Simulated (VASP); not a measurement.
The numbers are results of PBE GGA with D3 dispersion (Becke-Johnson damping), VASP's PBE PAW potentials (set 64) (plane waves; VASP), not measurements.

The input files of a VASP run:

POSCAR:
```
Pt slab of WS2/Pt
1
    5.4559600000     0.0000000000     0.0000000000
   -2.7279800000     4.7250000000     0.0000000000
    0.0000000000     0.0000000000    21.7896390000
Pt
16
Direct
  0.0000000000   0.0000000000   0.3442000000
  0.1666670000   0.3333330000   0.4480670000
  0.3333330000   0.1666670000   0.5519330000
  0.0000000000   0.0000000000   0.6558000000
  0.0000000000   0.5000000000   0.3442000000
  0.1666670000   0.8333330000   0.4480670000
  0.3333330000   0.6666670000   0.5519330000
  0.0000000000   0.5000000000   0.6558000000
  0.5000000000   0.0000000000   0.3442000000
  0.6666670000   0.3333330000   0.4480670000
  0.8333330000   0.1666670000   0.5519330000
  0.5000000000   0.0000000000   0.6558000000
  0.5000000000   0.5000000000   0.3442000000
  0.6666670000   0.8333330000   0.4480670000
  0.8333330000   0.6666670000   0.5519330000
  0.5000000000   0.5000000000   0.6558000000
```

### INCAR
```
ALGO = Normal
DIPOL = 0.5 0.5 0.5
EDIFF = 1E-5
EDIFFG = -0.03
ENCUT = 350
GGA = PE
IBRION = 2
IDIPOL = 3
ISIF = 2
ISMEAR = 1
IVDW = 12
LASPH = .TRUE.
LCHARG = .FALSE.
LDIPOL = .TRUE.
LMAXMIX = 6
LREAL = Auto
LWAVE = .TRUE.
NELM = 100
NELMIN = 4
NSW = 70
PREC = Normal
SIGMA = 0.1
SYMPREC = 1E-4
SYSTEM = Pt slab of WS2/Pt
```

KPOINTS:
```
Automatic mesh
0
Gamma
5 5 1
0 0 0
```

POTCAR, in this order: Pt (PBE.64 set). Program: vasp_std.

Output

### OSZICAR
```
       N       E                     dE             d eps       ncg     rms          rms(c)
DAV:   1     0.921034241563E+03    0.92103E+03   -0.60058E+04   968   0.107E+03
DAV:   2    -0.372142860626E+02   -0.95825E+03   -0.88513E+03  1136   0.261E+02
DAV:   3    -0.965160179998E+02   -0.59302E+02   -0.53838E+02  1160   0.601E+01
DAV:   4    -0.986611498969E+02   -0.21451E+01   -0.20879E+01  1280   0.113E+01
DAV:   5    -0.987179942969E+02   -0.56844E-01   -0.56674E-01  1232   0.182E+00    0.494E+01
DAV:   6    -0.940813416980E+02    0.46367E+01   -0.14629E+01  1088   0.162E+01    0.314E+01
DAV:   7    -0.115870675867E+03   -0.21789E+02   -0.55168E+01  1064   0.466E+01    0.428E+01
DAV:   8    -0.928667614512E+02    0.23004E+02   -0.22363E+01  1096   0.307E+01    0.815E+00
DAV:   9    -0.930833650518E+02   -0.21660E+00   -0.71335E+00  1104   0.124E+01    0.880E+00
DAV:  10    -0.925892317357E+02    0.49413E+00   -0.11342E+00  1064   0.601E+00    0.201E+00
DAV:  11    -0.925900282805E+02   -0.79654E-03   -0.74855E-02  1264   0.918E-01    0.179E+00
DAV:  12    -0.925866006656E+02    0.34276E-02   -0.35278E-03  1112   0.240E-01    0.152E+00
DAV:  13    -0.925814474546E+02    0.51532E-02   -0.12597E-02  1024   0.404E-01    0.449E-01
DAV:  14    -0.925813561079E+02    0.91347E-04   -0.64897E-04  1120   0.877E-02    0.320E-01
DAV:  15    -0.925813287299E+02    0.27378E-04   -0.38060E-04  1088   0.819E-02    0.117E-01
DAV:  16    -0.925813112749E+02    0.17455E-04   -0.46788E-05   936   0.262E-02    0.757E-02
DAV:  17    -0.925813073049E+02    0.39700E-05   -0.15904E-05   608   0.139E-02
   1 F= -.10217923E+03 E0= -.10215929E+03  d E =-.102179E+03
       N       E                     dE             d eps       ncg     rms          rms(c)
DAV:   1    -0.926743900605E+02   -0.93079E-01   -0.52343E+01   960   0.187E+01    0.142E+00
DAV:   2    -0.927494621489E+02   -0.75072E-01   -0.71819E-01  1048   0.310E+00    0.168E+00
DAV:   3    -0.927352490047E+02    0.14213E-01   -0.81946E-02  1056   0.145E+00    0.882E-01
DAV:   4    -0.927279008617E+02    0.73481E-02   -0.41807E-02  1024   0.745E-01    0.560E-01
DAV:   5    -0.927286285223E+02   -0.72766E-03   -0.91617E-03  1040   0.277E-01    0.230E-01
DAV:   6    -0.927272441598E+02    0.13844E-02   -0.53778E-03  1000   0.241E-01    0.867E-02
DAV:   7    -0.927271667640E+02    0.77396E-04   -0.51853E-04  1096   0.921E-02    0.475E-02
DAV:   8    -0.927271667415E+02    0.22501E-07   -0.11618E-04  1016   0.346E-02    0.660E-03
DAV:   9    -0.927271724631E+02   -0.57216E-05   -0.70246E-06   544   0.101E-02
   2 F= -.10228513E+03 E0= -.10226575E+03  d E =-.105909E+00
       N       E                     dE             d eps       ncg     rms          rms(c)
DAV:   1    -0.927356384478E+02   -0.84717E-02   -0.17901E+00   960   0.345E+00    0.249E-01
DAV:   2    -0.927384287964E+02   -0.27903E-02   -0.25827E-02  1056   0.603E-01    0.372E-01
DAV:   3    -0.927376046911E+02    0.82411E-03   -0.28352E-03  1040   0.271E-01    0.138E-01
DAV:   4    -0.927374389186E+02    0.16577E-03   -0.11956E-03  1024   0.100E-01    0.986E-02
DAV:   5    -0.927374823964E+02   -0.43478E-04   -0.33042E-04  1024   0.508E-02    0.530E-02
DAV:   6    -0.927374351153E+02    0.47281E-04   -0.20038E-04  1016   0.499E-02    0.149E-02
DAV:   7    -0.927374333748E+02    0.17405E-05   -0.13709E-05   520   0.163E-02
   3 F= -.10228797E+03 E0= -.10226869E+03  d E =-.108743E+00
       N       E                     dE             d eps       ncg     rms          rms(c)
DAV:   1    -0.928288566905E+02   -0.91422E-01   -0.39073E+01   960   0.163E+01    0.134E+00
DAV:   2    -0.928738621579E+02   -0.45005E-01   -0.45634E-01  1008   0.246E+00    0.746E-01
DAV:   3    -0.928836353390E+02   -0.97732E-02   -0.92423E-02  1056   0.150E+00    0.172E+00
DAV:   4    -0.928659534538E+02    0.17682E-01   -0.31010E-02  1056   0.925E-01    0.425E-01
DAV:   5    -0.928660683072E+02   -0.11485E-03   -0.88099E-03  1096   0.391E-01    0.258E-01
DAV:   6    -0.928654137426E+02    0.65456E-03   -0.23373E-03  1064   0.251E-01    0.834E-02
DAV:   7    -0.928653254300E+02    0.88313E-04   -0.35791E-04  1064   0.549E-02    0.280E-02
DAV:   8    -0.928653169436E+02    0.84864E-05   -0.61907E-05  1032   0.220E-02
   4 F= -.10236343E+03 E0= -.10234487E+03  d E =-.754570E-01
       N       E                     dE             d eps       ncg     rms          rms(c)
DAV:   1    -0.929087696606E+02   -0.43444E-01   -0.92369E+01   960   0.250E+01    0.193E+00
DAV:   2    -0.930140944689E+02   -0.10532E+00   -0.10618E+00  1008   0.376E+00    0.112E+00
DAV:   3    -0.930312856773E+02   -0.17191E-01   -0.20138E-01  1080   0.217E+00    0.239E+00
DAV:   4    -0.929955391928E+02    0.35746E-01   -0.55767E-02  1048   0.130E+00    0.644E-01
DAV:   5    -0.929955211553E+02    0.18037E-04   -0.20075E-02  1080   0.596E-01    0.391E-01
DAV:   6    -0.929940533594E+02    0.14678E-02   -0.53468E-03  1056   0.387E-01    0.133E-01
DAV:   7    -0.929938561910E+02    0.19717E-03   -0.73493E-04  1072   0.819E-02    0.457E-02
DAV:   8    -0.929938284487E+02    0.27742E-04   -0.16953E-04  1112   0.360E-02    0.141E-02
DAV:   9    -0.929938296229E+02   -0.11742E-05   -0.38736E-06   512   0.696E-03
   5 F= -.10241257E+03 E0= -.10239648E+03  d E =-.124600E+00
       N       E                     dE             d eps       ncg     rms          rms(c)
DAV:   1    -0.930034293578E+02   -0.96009E-02   -0.15952E+00   960   0.328E+00    0.252E-01
DAV:   2    -0.930052848208E+02   -0.18555E-02   -0.18964E-02  1000   0.502E-01    0.149E-01
DAV:   3    -0.930055614381E+02   -0.27662E-03   -0.32501E-03  1064   0.296E-01    0.312E-01
DAV:   4    -0.930049516948E+02    0.60974E-03   -0.93744E-04  1048   0.168E-01    0.868E-02
DAV:   5    -0.930049500596E+02    0.16352E-05   -0.36867E-04  1096   0.815E-02    0.497E-02
DAV:   6    -0.930049284261E+02    0.21633E-04   -0.94706E-05  1040   0.523E-02    0.194E-02
DAV:   7    -0.930049244641E+02    0.39620E-05   -0.13607E-05   512   0.129E-02
   6 F= -.10241333E+03 E0= -.10239765E+03  d E =-.125363E+00
       N       E                     dE             d eps       ncg     rms          rms(c)
DAV:   1    -0.930019558804E+02    0.29725E-02   -0.11738E-01   960   0.891E-01    0.684E-02
DAV:   2    -0.930020946619E+02   -0.13878E-03   -0.14048E-03  1000   0.136E-01    0.398E-02
DAV:   3    -0.930021144297E+02   -0.19768E-04   -0.23722E-04  1040   0.795E-02    0.843E-02
DAV:   4    -0.930020739893E+02    0.40440E-04   -0.66035E-05   792   0.454E-02    0.232E-02
DAV:   5    -0.930020783611E+02   -0.43718E-05   -0.30135E-05   712   0.236E-02
   7 F= -.10241328E+03 E0= -.10239751E+03  d E =-.125316E+00
       N       E                     dE             d eps       ncg     rms          rms(c)
DAV:   1    -0.930063835145E+02   -0.43095E-02   -0.62348E-01   960   0.203E+00    0.145E-01
DAV:   2    -0.930073426025E+02   -0.95909E-03   -0.88789E-03  1072   0.354E-01    0.206E-01
DAV:   3    -0.930070533327E+02    0.28927E-03   -0.10607E-03  1048   0.172E-01    0.864E-02
DAV:   4    -0.930069942752E+02    0.59057E-04   -0.40665E-04  1000   0.636E-02    0.518E-02
DAV:   5    -0.930070105729E+02   -0.16298E-04   -0.12824E-04  1024   0.337E-02    0.346E-02
DAV:   6    -0.930069922627E+02    0.18310E-04   -0.72398E-05  1008   0.335E-02    0.108E-02
DAV:   7    -0.930069911334E+02    0.11294E-05   -0.64127E-06   480   0.108E-02
   8 F= -.10241364E+03 E0= -.10239806E+03  d E =-.359896E-03
```

### OUTCAR
```
------------------------ aborting loop because EDIFF is reached ----------------------------------------
 Edisp (eV)   -9.40665
  FORCE on cell =-STRESS in cart. coord.  units (eV):
  Direction    XX          YY          ZZ          XY          YZ          ZX
  --------------------------------------------------------------------------------------
  Total      -8.14538    -8.14538    -1.07345     0.00000     0.00000     0.00000
  in kB     -23.23267   -23.23267    -3.06175     0.00000     0.00000     0.00000
  external pressure =      -16.51 kB  Pullay stress =        0.00 kB
  volume of cell :      561.72
      direct lattice vectors                 reciprocal lattice vectors
     5.455960000  0.000000000  0.000000000     0.183285801  0.105820106  0.000000000
    -2.727980000  4.725000000  0.000000000     0.000000000  0.211640212  0.000000000
     0.000000000  0.000000000 21.789639000     0.000000000  0.000000000  0.045893372
 POSITION                                       TOTAL-FORCE (eV/Angst)
 -----------------------------------------------------------------------------------
      0.00000      0.00000      7.39307        -0.000000     -0.000000      0.004885
      0.00000      1.57500      9.73962         0.000000      0.000000     -0.018419
      1.36399      0.78750     12.05002         0.000000      0.000000      0.018419
      0.00000      0.00000     14.39657        -0.000000     -0.000000     -0.004885
     -1.36399      2.36250      7.39307        -0.000000     -0.000000      0.004885
     -1.36399      3.93750      9.73962         0.000000     -0.000000     -0.018419
     -0.00000      3.15000     12.05002         0.000000      0.000000      0.018419
     -1.36399      2.36250     14.39657        -0.000000     -0.000000     -0.004885
      2.72798      0.00000      7.39307        -0.000000     -0.000000      0.004885
      2.72798      1.57500      9.73962        -0.000000     -0.000000     -0.018419
      4.09197      0.78750     12.05002         0.000000      0.000000      0.018419
      2.72798      0.00000     14.39657        -0.000000     -0.000000     -0.004885
      1.36399      2.36250      7.39307        -0.000000     -0.000000      0.004885
      1.36399      3.93750      9.73962        -0.000000      0.000000     -0.018419
      2.72798      3.15000     12.05002        -0.000000      0.000000      0.018419
      1.36399      2.36250     14.39657        -0.000000     -0.000000     -0.004885
 -----------------------------------------------------------------------------------
    total drift:                                0.000000      0.000000      0.000000
  FREE ENERGIE OF THE ION-ELECTRON SYSTEM (eV)
  ---------------------------------------------------
  free  energy   TOTEN  =      -102.4136444360 eV

  energy  without entropy=     -102.3669032538  energy(sigma->0) =     -102.39806404

 reached required accuracy - stopping structural energy minimisation
```
(Selected blocks of OUTCAR.)

**CONTCAR**
```
Pt slab of WS2/Pt
   1.00000000000000
     5.4559600000000001    0.0000000000000000    0.0000000000000000
    -2.7279800000000001    4.7249999999999996    0.0000000000000000
     0.0000000000000000    0.0000000000000000   21.7896390000000011
  Pt
    16
Direct
     0.0000000000000000    0.0000000000000000    0.3392927235641023
     0.1666669999999968    0.3333330000000032    0.4469837971839382
     0.3333330000000032    0.1666669999999968    0.5530162028160619
     0.0000000000000000    0.0000000000000000    0.6607072764358974
     0.0000000000000000    0.5000000000000000    0.3392927235641023
     0.1666669999999968    0.8333330000000032    0.4469837971839382
     0.3333330000000032    0.6666669999999968    0.5530162028160619
     0.0000000000000000    0.5000000000000000    0.6607072764358974
     0.5000000000000000    0.0000000000000000    0.3392927235641023
     0.6666669999999968    0.3333330000000032    0.4469837971839382
     0.8333330000000032    0.1666669999999968    0.5530162028160619
     0.5000000000000000    0.0000000000000000    0.6607072764358974
     0.5000000000000000    0.5000000000000000    0.3392927235641023
     0.6666669999999968    0.8333330000000032    0.4469837971839382
     0.8333330000000032    0.6666669999999968    0.5530162028160619
     0.5000000000000000    0.5000000000000000    0.6607072764358974
```

The cell is a thin slab with vacuum, built from Pt (fcc) and compressed in the plane to match a WS2 supercell (Pt–Pt 2.73 Å). The cell was held fixed while the atoms relaxed, so the energy, layer spacings and stress are those of a strained slab, not of free-standing Pt.
